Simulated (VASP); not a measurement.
Relaxed, unreconstructed slabs of Mg (hcp). Calculation: PBE GGA, VASP's PBE PAW potentials (set 64) (plane waves; VASP).

Slab and bulk use different k-meshes, so the surface energy is good to a few per cent at best.

Question: Order the faces (001) [4 atoms], (100) [12 atoms] by surface energy, lowest first.

Answer: (001) [4 atoms] (0.53 J/m²), (100) [12 atoms] (0.66 J/m²)

Question: And what are their work functions?

Answer: (001) [4 atoms] 3.59 eV, (100) [12 atoms] 3.64 eV.

Runs of the series that failed, ran out of time, didn't relax or are held back are left out, and each face is given by its thickest slab.

The cell is a thin slab with vacuum, built from Mg (hcp).
